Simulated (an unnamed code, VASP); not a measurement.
# VSi: VASP beside the unnamed code

Wanted: the spread between two codes on one cell, functional and k mesh. The cell is generated by rule, not measured, and may not be a known phase. The cell is taken from a series of runs on this material, whose earlier steps may have relaxed, scaled, displaced or heated it; both programs get it as it stands.

Main program and level: unnamed code; plane waves, with VASP 6.6.1 beside it; PBE.

The structure was built from a prototype and need not be the compound's stable phase.

### 1. The starting structure

It takes space group Pm-3m (No. 221, cubic). The conventional cell has a = 3.010 Å, b = 3.010 Å, c = 3.010 Å, α = 90.00°, β = 90.00°, γ = 90.00°. Si has 8 V at 2.61 Å nearest. Nearest to V lie 8 Si at 2.61 Å. Farther neighbours are not listed.

As a file:

```cif
data_structure
_symmetry_space_group_name_H-M 'Pm-3m'
_symmetry_Int_Tables_number 221
_cell_length_a 3.0098
_cell_length_b 3.0098
_cell_length_c 3.0098
_cell_angle_alpha 90.000
_cell_angle_beta 90.000
_cell_angle_gamma 90.000
_cell_volume 27.27
loop_
_atom_site_label
_atom_site_type_symbol
_atom_site_symmetry_multiplicity
_atom_site_Wyckoff_symbol
_atom_site_fract_x
_atom_site_fract_y
_atom_site_fract_z
_atom_site_occupancy
Si1 Si 1 a 0.00000 0.00000 0.00000 1
V1 V 1 b 0.50000 0.50000 0.50000 1
```

### 2. VASP: relaxation of cell and atoms, PBE

The relaxed volume is the usual yardstick between codes: in a stiff, nearly cubic crystal its relative difference is about their pressure difference at one cell divided by the bulk modulus.

Lines of VASP's logs that name or quote its potential files are left out.

File INCAR:

```
  PREC = Accurate
  ENCUT = 600
  EDIFF = 1E-6
  ISMEAR = 0
  SIGMA = 0.1
  LREAL = F
  LASPH = T
  NELM = 80
  ALGO = Normal
  ISIF = 3
  LWAVE = F
  LCHARG = F
  GGA = PE
  IBRION = 2
  NSW = 100
  EDIFFG = -0.003
```

File POSCAR:

```
VSi
1.0
    3.0097828800      0.0000000000      0.0000000000
    0.0000000000      3.0097828800      0.0000000000
    0.0000000000      0.0000000000      3.0097828800
Si V
1 1
Direct
    0.0000000000      0.0000000000      0.0000000000
    0.5000000000      0.5000000000      0.5000000000
```

File KPOINTS:

```
Automatic mesh
0
Gamma
  10 10 10
```

Potentials, in the order of the species: Si and V_sv (PBE family, release 64).

Started as:

```
$ mpirun -np 1 vasp_std > vasp.out
```

Numbers of over 12 decimals in the logs are rounded to 6 here.

The log of the run:

```text
[banner, memory and clock lines left out]
POSCAR found type information on POSCAR SiV
 POSCAR found :  2 types and       2 ions
 LDA part: xc-table for (Slater+PW92), standard interpolation
 POSCAR, INCAR and KPOINTS ok, starting setup
 FFT: planning ... GRIDC
 FFT: planning ... GRID_SOFT
 FFT: planning ... GRID
 WAVECAR not read
 entering main loop
N       E                     dE             d eps       ncg     rms          rms(c)
DAV:   1     0.150526823195E+03    0.15053E+03   -0.10855E+04  1400   0.155E+03
DAV:   2    -0.119790490482E+02   -0.16251E+03   -0.15941E+03  1348   0.428E+02
DAV:   3    -0.168466570411E+02   -0.48676E+01   -0.45284E+01  1716   0.735E+01
DAV:   4    -0.169290044297E+02   -0.82347E-01   -0.81178E-01  1484   0.956E+00
DAV:   5    -0.169306213779E+02   -0.16169E-02   -0.16133E-02  1696   0.126E+00    0.198E+01
DAV:   6    -0.157655866709E+02    0.11650E+01   -0.30091E+01  1628   0.573E+01    0.876E+00
DAV:   7    -0.146760073974E+02    0.10896E+01   -0.84671E+00  1600   0.316E+01    0.450E+00
DAV:   8    -0.146374406600E+02    0.38567E-01   -0.41407E-01  1568   0.683E+00    0.662E-01
DAV:   9    -0.146332324897E+02    0.42082E-02   -0.14981E-02  1636   0.155E+00    0.377E-01
DAV:  10    -0.146330838234E+02    0.14867E-03   -0.23430E-03  1756   0.576E-01    0.108E-01
DAV:  11    -0.146330638956E+02    0.19928E-04   -0.13872E-04  1620   0.112E-01    0.897E-03
DAV:  12    -0.146330640637E+02   -0.16807E-06   -0.25283E-05  1544   0.325E-02    0.151E-02
DAV:  13    -0.146330599299E+02    0.41338E-05   -0.13655E-05  1548   0.352E-02    0.184E-03
DAV:  14    -0.146330599134E+02    0.16549E-07   -0.26354E-07   740   0.475E-03
   1 F= -.14633060E+02 E0= -.14625931E+02  d E =-.146331E+02
       N       E                     dE             d eps       ncg     rms          rms(c)
DAV:   1    -0.161413322087E+02   -0.15083E+01   -0.27847E+01  1472   0.817E+01    0.135E+01
DAV:   2    -0.151459410207E+02    0.99539E+00   -0.14992E+01  1524   0.469E+01    0.679E+00
DAV:   3    -0.146716878644E+02    0.47425E+00   -0.28896E+00  1532   0.189E+01    0.153E+00
DAV:   4    -0.146384693598E+02    0.33219E-01   -0.19219E-01  1416   0.536E+00    0.882E-01
DAV:   5    -0.146372732915E+02    0.11961E-02   -0.77567E-03  1496   0.128E+00    0.366E-01
DAV:   6    -0.146372678436E+02    0.54480E-05   -0.51069E-04  1484   0.285E-01    0.392E-02
DAV:   7    -0.146372536917E+02    0.14152E-04   -0.17768E-05  1592   0.433E-02    0.959E-03
DAV:   8    -0.146372511779E+02    0.25139E-05   -0.54833E-07   756   0.869E-03    0.484E-03
DAV:   9    -0.146372514095E+02   -0.23159E-06   -0.23644E-07   688   0.619E-03
   2 F= -.14637251E+02 E0= -.14630608E+02  d E =-.419150E-02
       N       E                     dE             d eps       ncg     rms          rms(c)
DAV:   1    -0.150058851946E+02   -0.36863E+00   -0.62493E+00  1500   0.400E+01    0.643E+00
DAV:   2    -0.148754970946E+02    0.13039E+00   -0.50156E+00  1624   0.258E+01    0.393E+00
DAV:   3    -0.146576896535E+02    0.21781E+00   -0.88117E-01  1572   0.106E+01    0.539E-01
DAV:   4    -0.146530775471E+02    0.46121E-02   -0.28787E-02  1452   0.129E+00    0.210E-01
DAV:   5    -0.146526303111E+02    0.44724E-03   -0.23015E-03  1608   0.592E-01    0.134E-01
DAV:   6    -0.146526165719E+02    0.13739E-04   -0.13665E-04  1412   0.162E-01    0.194E-02
DAV:   7    -0.146526117919E+02    0.47800E-05   -0.15985E-05  1696   0.380E-02    0.577E-03
DAV:   8    -0.146526125291E+02   -0.73720E-06   -0.17432E-06  1200   0.107E-02
   3 F= -.14652613E+02 E0= -.14646070E+02  d E =-.195526E-01
[... lines that VASP prints between these steps are left out, but for these:]
 reached required accuracy - stopping structural energy minimisation
```

OUTCAR, selected parts (step 2):

```text
 ion  position               nearest neighbor table
   1  0.000  0.000  0.000-   2 2.61   2 2.61   2 2.61   2 2.61   2 2.61   2 2.61   2 2.61   2 2.61

   2  0.500  0.500  0.500-   1 2.61   1 2.61   1 2.61   1 2.61   1 2.61   1 2.61   1 2.61   1 2.61

----------------------------------------------------------------------------------------

  volume of cell :      27.2650

  direct lattice vectors                    reciprocal lattice vectors
     3.009782880  0.000000000  0.000000000     0.332249880  0.000000000  0.000000000
     0.000000000  3.009782880  0.000000000     0.000000000  0.332249880  0.000000000
     0.000000000  0.000000000  3.009782880     0.000000000  0.000000000  0.332249880

 Following reciprocal coordinates:
            Coordinates               Weight
  0.000000  0.000000  0.000000      1.000000
  0.100000  0.000000  0.000000      6.000000
  0.200000  0.000000  0.000000      6.000000
  0.300000  0.000000  0.000000      6.000000
  0.400000  0.000000  0.000000      6.000000
  0.500000  0.000000  0.000000      3.000000
  0.100000  0.100000  0.000000     12.000000
  0.200000  0.100000  0.000000     24.000000
  0.300000  0.100000  0.000000     24.000000
  0.400000  0.100000  0.000000     24.000000
  0.500000  0.100000  0.000000     12.000000
  0.200000  0.200000  0.000000     12.000000
  0.300000  0.200000  0.000000     24.000000
  0.400000  0.200000  0.000000     24.000000
  0.500000  0.200000  0.000000     12.000000
  0.300000  0.300000  0.000000     12.000000
  0.400000  0.300000  0.000000     24.000000
  0.500000  0.300000  0.000000     12.000000
  0.400000  0.400000  0.000000     12.000000
  0.500000  0.400000  0.000000     12.000000
  0.500000  0.500000  0.000000      3.000000
  0.100000  0.100000  0.100000      8.000000
  0.200000  0.100000  0.100000     24.000000
  0.300000  0.100000  0.100000     24.000000
 [... further k-points ...]
   k-points           NKPTS =     56   k-points in BZ     NKDIM =     56   number of bands    NBANDS=     12
[...]
2     -27.0189      2.00000
      3     -26.8952      2.00000
      4     -26.8747      2.00000
      5       0.3848      2.00000
      6       6.4791      2.00000
      7       9.1574      2.00000
      8      10.3455      2.00000
      9      10.5707      1.99644
     10      12.1259      0.00000
     11      12.9738      0.00000
     12      15.7738      0.00000

 k-point    10 :       0.4000    0.1000    0.0000
  band No.  band energies     occupation
      1     -53.0777      2.00000
      2     -27.0688      2.00000
      3     -26.8903      2.00000
      4     -26.8701      2.00000
      5       1.3762      2.00000
      6       5.0028      2.00000
      7       9.4847      2.00000
      8      10.0284      2.00000
      9      10.2299      2.00000
     10      12.2049      0.00000
     11      13.2511      0.00000
     12      16.5991      0.00000

 k-point    11 :       0.5000    0.1000    0.0000
  band No.  band energies     occupation
      1     -53.0759      2.00000
      2     -27.0877      2.00000
      3     -26.8884      2.00000
      4     -26.8683      2.00000
      5       2.0492      2.00000
      6       4.1476      2.00000
      7       9.7375      2.00000
      8       9.7895      2.00000
      9      10.1116      2.00000
     10      12.2363      0.00000
     11      13.4172      0.00000
     12      16.8463      0.00000

 k-point    12 :       0.2000    0.2000    0.0000
  band No.  band energies     occupation
      1     -53.0836      2.00000
      2     -26.9542      2.00000
      3     -26.9481      2.00000
      4     -26.8758      2.00000
      5       0.0648      2.00000
      6       8.0294      2.00000
      7       8.1526      2.00000
      8      10.3785      2.00000
      9      11.0011      0.00151
     10      11.7310      0.00000
     11      13.3275      0.00000
     12      14.2852      0.00000

 [... further k-points ...]

------------------------ aborting loop because EDIFF is reached ----------------------------------------

  FORCE on cell =-STRESS in cart. coord.  units (eV):
  Direction    XX          YY          ZZ          XY          YZ          ZX
  --------------------------------------------------------------------------------------
  augment    67.85123    67.85123    67.85123     0.00000     0.00000     0.00000
  -------------------------------------------------------------------------------------
  Total       -0.0008329     -0.0008329     -0.0008329     -0.0000000      0.0000000      0.0000000
  in kB       -0.0508681     -0.0508681     -0.0508681     -0.0000000      0.0000000      0.0000000
  external PRESSURE =      -0.0508681 kB  Pullay stress =       0.0000000 kB

 VOLUME and BASIS-vectors are now :
 -----------------------------------------------------------------------------
  energy-cutoff  :      600.00
  volume of cell :       26.23
      direct lattice vectors                 reciprocal lattice vectors
     2.971325629  0.000000000 -0.000000000     0.336550121 -0.000000000  0.000000000
     0.000000000  2.971325629  0.000000000    -0.000000000  0.336550121 -0.000000000
     0.000000000  0.000000000  2.971325629     0.000000000 -0.000000000  0.336550121

 POSITION                                       TOTAL-FORCE (eV/Angst)
 -----------------------------------------------------------------------------------
      0.00000      0.00000      0.00000         0.000000     -0.000000      0.000000
      1.48566      1.48566      1.48566        -0.000000      0.000000      0.000000
 -----------------------------------------------------------------------------------
    total drift:                                0.000000     -0.000000     -0.000000

  FREE ENERGIE OF THE ION-ELECTRON SYSTEM (eV)
  ---------------------------------------------------
  free  energy   TOTEN  =       -14.6526125291 eV

  energy  without entropy=      -14.6395280825  energy(sigma->0) =      -14.64607031

 reached required accuracy - stopping structural energy minimisation

[... 12 further parts left out ...]
```

CONTCAR:

```
VSi
   1.00000000000000
     2.9713256290024410    0.0000000000000000   -0.0000000000000000
     0.0000000000000000    2.9713256290024410    0.0000000000000000
     0.0000000000000000    0.0000000000000000    2.9713256290024410
  Si              V
     1     1
Direct
     0.0000000000000000    0.0000000000000000    0.0000000000000000
     0.5000000000000000    0.5000000000000000    0.5000000000000000
```

This run has no spin polarisation, so a moment on V, if there is one, isn't seen. Its electron count is odd, so without a moment it is a metal by construction.

### 3. The unnamed code: relaxation of cell and atoms, PBE

Unnamed-code runs on norm-conserving files, of PseudoDojo where its log says so.

The same cell, functional, mesh and smearing now go to the unnamed code, which takes its cutoff from its data sets.

File input.yaml:

```yaml
crystal:
  lattice:
    - [3.00978288, 0.0, 0.0]
    - [0.0, 3.00978288, 0.0]
    - [0.0, 0.0, 3.00978288]
  atoms:
    - { symbol: Si, position: [0.0, 0.0, 0.0] }
    - { symbol: V, position: [0.5, 0.5, 0.5] }
kpoints:
  mp_grid: { grid: [10, 10, 10] }
hamiltonian:
  xc: pbe
  pseudopotentials: { kind: nc, accuracy: standard }
scf:
  occupations: { method: gaussian, width: 0.1 }
output:
  forces: true
  stress: true
  eigenvalues: true
relax:
  adjacent_minimum: "off"
  f_tol: 0.003
  max_steps: 80
  cell: { stress_tol: 0.03 }
```

Started as:

```
$ dft run input.yaml --threads 4 --pin off --max-ram 8192MiB --backend cpu --events-out ev --progress --plain --runs-dir out
```

The log of the run:

```text
Engine: dft, aarch64-unknown-linux-gnu
Pseudopotentials: kind: nc
Pseudopotential: Si, nc, valence charge 4, recommended cutoff 489.804952 eV (normal), Si.nc.paw (PseudoDojo's, or run here from an input of PseudoDojo's; its table is named by hamiltonian.pseudopotentials.accuracy)
Pseudopotential: V, nc, valence charge 13, recommended cutoff 1142.878222 eV (normal), V.nc.paw (PseudoDojo's, or run here from an input of PseudoDojo's; its table is named by hamiltonian.pseudopotentials.accuracy)
Functional definition: PBE
  parameter kappa = 0.804
  parameter beta = 0.066725
  exchange = pbe_x(kappa = kappa, mu = beta*pi^2/3)
  correlation = pbe_c(beta = beta)
Crystal: 2 atoms, lattice volume = 27.265 Å³
Basis set: ecut = 1142.878222 eV, 2373 PW (Γ), exchange–correlation on 72×72×72 points (8 copies of the dense FFT grid, shifted against one another)
Bands: 13, of which v1, the nominal top of the filled ones, is band 9 counted from 1 (8 counted from 0)
Symmetry: 48 space group operations
Space group: Pm-3m (ITA 221), of the structure as read, at distance tolerance 3.0e-5 Å
k-points: 56 of 1000
Non-local potential: Si, projectors of the file, l = 0: 2, l = 1: 2, l = 2: 2
Non-local potential: V, projectors of the file, l = 0: 2, l = 1: 2, l = 2: 2
Initial density: superposition of atomic densities (chi_scale 0.1, normalization cell, long waves kept (reshape's long-wave potential 0.00 eV rms))
Initial wavefunctions: pseudopotential atomic-orbital guess
Functional: x = pbe(κ = 0.804, μ = 0.219515), c = pbe(β = 0.066725)
SCF iter   1: F=—  HF=-2123.899508 eV  |F-HF|=—  |Δ(HF+E_count)|=         —  Δρ=3.50e-2  dr2=2.68e-1  ethr=3.10e-3  ⟨swp⟩=5.9  Hψ=4342  notcnv=0
preconditioner: auto → none  [metal: Δε(μ)=0.050 eV  Ē_g=6.445 eV  σ=0.100 eV  W_gap=0.27  n_scr=6 (ndim 8)  ℏωp=21.3 eV  f_vac=0.000  D(μ)=2.58/eV (n_scr^D=26)  sad-step TF]
SCF iter   2: F=—  HF=-2123.831259 eV  |F-HF|=—  |Δ(HF+E_count)|=   6.82e-2  Δρ=1.80e-2  dr2=1.06e-1  ethr=1.58e-3  ⟨swp⟩=2.0  Hψ=1401  notcnv=0  defer=7
SCF iter   3: F=—  HF=-2123.894617 eV  |F-HF|=—  |Δ(HF+E_count)|=   6.34e-2  Δρ=4.01e-2  dr2=5.86e-1  ethr=6.25e-4  ⟨swp⟩=2.8  Hψ=1285  notcnv=0  defer=12  recentre
SCF iter   4: F=—  HF=-2123.790624 eV  |F-HF|=—  |Δ(HF+E_count)|=   1.04e-1  Δρ=3.09e-3  dr2=9.73e-4  ethr=6.25e-4  ⟨swp⟩=3.5  Hψ=1856  notcnv=0  defer=12
SCF iter   5: F=—  HF=-2123.790336 eV  |F-HF|=—  |Δ(HF+E_count)|=   2.88e-4  Δρ=5.11e-4  dr2=9.98e-5  ethr=5.72e-6  ⟨swp⟩=2.4  Hψ=1211  notcnv=0  defer=12
SCF iter   6: F=—  HF=-2123.790354 eV  |F-HF|=—  |Δ(HF+E_count)|=   1.81e-5  Δρ=3.93e-5  dr2=1.97e-7  ethr=5.87e-7  ⟨swp⟩=1.4  Hψ=769  notcnv=0  defer=12
SCF iter   7: F=-2123.790354 eV  HF=-2123.790354 eV  |F-HF|=3.14e-9  |Δ(HF+E_count)|=   2.47e-7  Δρ=6.34e-6  dr2=6.72e-9  ethr=5.88e-10  ⟨swp⟩=7.9  Hψ=3864  notcnv=0
SCF 1 converged in 7 iterations: F = -2123.790354 eV  dr2 = 6.72e-9
relax step   1: F+E_penalty+E_count = -2123.79035437 eV  Δ(F+E_penalty+E_count) = +0.000e0 eV  max|allowed force component| = 5.479e-29 eV/Å  Δτ_max = 0.0000 Å  P = -5.781 GPa  Ω = 27.265 Å³  (7 SCF iters, dr2 threshold 1.00e-7 eV, accepted)
[...]
relax step   2: F+E_penalty+E_count = -2123.81014986 eV  Δ(F+E_penalty+E_count) = -1.980e-2 eV  max|allowed force component| = 1.484e-29 eV/Å  Δτ_max = 0.0000 Å  P = -0.278 GPa  Ω = 26.268 Å³  energy of the carried Pulay correction = +7.354e-5 eV  (5 SCF iters, dr2 threshold 2.00e-7 eV, accepted)
[...]
relax step   3: F+E_penalty+E_count = -2123.81019089 eV  Δ(F+E_penalty+E_count) = -4.103e-5 eV  max|allowed force component| = 6.327e-30 eV/Å  Δτ_max = 0.0000 Å  P = +0.031 GPa  Ω = 26.220 Å³  energy of the carried Pulay correction = +7.718e-5 eV  (4 SCF iters, dr2 threshold 1.93e-7 eV, accepted)
[...]
relax step   4: F+E_penalty+E_count = -2123.81019099 eV  Δ(F+E_penalty+E_count) = -9.351e-8 eV  max|allowed force component| = 1.058e-29 eV/Å  Δτ_max = 0.0000 Å  P = -0.000 GPa  Ω = 26.225 Å³  energy of the carried Pulay correction = +7.682e-5 eV  (2 SCF iters, dr2 threshold 2.34e-9 eV, accepted)
[...]
relax step   5: F+E_penalty+E_count = -2123.81014215 eV  Δ(F+E_penalty+E_count) = +4.883e-5 eV  max|allowed force component| = 1.049e-29 eV/Å  Δτ_max = 0.0000 Å  P = -0.007 GPa  Ω = 26.225 Å³  stress off target by 6.81e-3 GPa  SCF on the basis re-selected at this cell (its energy is not comparable with the rows above)  (5 SCF iters)
basis re-selected at this cell: Δ(F+E_penalty+E_count) = +4.883e-5 eV, ΔP = -0.007 GPa vs the last step (what re-selecting the basis moved, of the pressure what is left beyond the Pulay correction that the steps carried, after the strain that the cell walked since its last selection, with what the two solves' SCF thresholds leave and, on support functions, any second-order correction that the steps lacked; it is no m [...]
SCF converged after 5 iterations
Free energy (F): -2123.810142 eV
Harris-Foulkes:  -2123.810142 eV  (|F-HF|=1.36e-12)
Internal energy: -2123.797111 eV  (E = F + TS)
E sigma→0 (E₀):  -2123.803627 eV
Entropy (-TS):   -0.013031 eV (-6.515 meV/atom)
Fermi energy:    14.670281 eV
--- Per-component energies (eV) ---
  E_band       = -138.279160
  E_kinetic    = 877.148773
  E_local      = -1718.226679  (includes V_loc(G=0)·N_el)
  E_nonlocal   = 30.224040
  E_hartree    = 516.963338
  E_xc         = -355.776076
  E_vxc        = -361.351908  (∫ρ·V_xc dr)
  E_ewald      = -1474.130507
  E_smearing   = -0.013031  (= −TS)
  E_closure    = 0.000000  (closes the sum)
  Σ components = -2123.810142   (vs F -2123.810142, Δ=0.00e0)
--- Forces (eV/Å), atoms counted from 1 ---
  atom   1  Si    -0.00000000    -0.00000000    -0.00000000
  atom   2  V      0.00000000    -0.00000000    -0.00000000
  max |Σ_I F_I| component: 2.11e-29 eV/Å
--- Stress (GPa, compression-positive) ---
       -0.006808      -0.000000      -0.000000
        0.000000      -0.006808      -0.000000
       -0.000000      -0.000000      -0.006808
  P = ⅓ Tr σ = -0.0068 GPa (-0.068 kbar)
--- Band table (eV; the first three rows and the last of 56) ---
  k-point 0: bands = [... 5 lower, 12.5699, 12.5699, 16.0655, 16.0655, 16.0655, 17.7037, 17.7037, 17.7037]
  k-point 1: bands = [... 5 lower, 12.3798, 12.6537, 15.6400, 15.6400, 16.0884, 17.2029, 18.2548, 18.2548]
  k-point 2: bands = [... 5 lower, 11.6138, 12.8867, 14.9686, 14.9686, 16.1493, 16.6544, 19.3149, 19.3149]
  k-point 55: bands = [... 5 lower, 9.9827, 9.9827, 11.9839, 17.2051, 17.2051, 17.5528, 17.5528, 17.5528]
--- Relaxed structure (4 steps of the walk, 4 accepted, 1 SCFs on fresh bases) ---
  F+E_penalty+E_count = -2123.81014215 eV   max|allowed force component| = 1.049e-29 eV/Å   (the final SCF, on the basis selected at the relaxed cell)
  cell:  # Å, volume = 26.2249 Å³
    - [2.971014, 0, 0]
    - [0, 2.971014, 0.0]
    - [0, 0.0, 2.971014]
  atoms:
    - { symbol: Si, position: [0, 0, 0] }
    - { symbol: V, position: [0.5, 0.5, 0.5] }
```

Elapsed: 6.4 s, on 4 threads of Arm Neoverse V1, shared host; peak memory 0.39 GiB.

In the SCF lines HF is the Harris–Foulkes energy and dr2 the Hartree energy of the density residual, in eV; the loop may stop once dr2 is under the threshold and the program's other checks hold. Hψ counts applications of the Hamiltonian.

### 4. Side by side

Known differences besides the potentials themselves: the cutoff is 1142.88 eV in the unnamed code and 600 eV in VASP; the unnamed code adds a Pulay correction to the stress that steers its cell, VASP none. Total energies have different zeros and are not compared.

Compared:

| quantity | unnamed code | VASP | difference |
| --- | --- | --- | --- |
| volume (Å³) | 26.22 | 26.23 | -0.03 % |
| edge a after relaxation, in the typed setting (Å) | 2.971 | 2.971 | -0.01 % |

### 5. Outcome

```yaml
difference_in_volume_relaxation_of_cell_and_atoms_pbe: -0.031 %
```

What this shows: The difference in volume is -0.031 % (relaxation of cell and atoms, PBE), within the 1.2 % picked in this series as the mark of a large difference, as far as the stopping tolerances let one tell. Such differences can come from data sets, numerical settings and the points named under the comparisons, not from the functional's error against experiment.

[Lines on the potential files, build, host, timing and source positions are cut from VASP's logs without a mark.]

[Logs are printed without paths, hosts, clocks, repeated set-up lines and the standing remarks that a program may print on its own settings, such as how far it seeks lower states.]

[Hosts, paths, dates, database ids (printed as entryN), source tags and the programs' standing remarks are cut or masked in the printed files.]

[VASP runs that did not converge can be left out without a line of their own.]
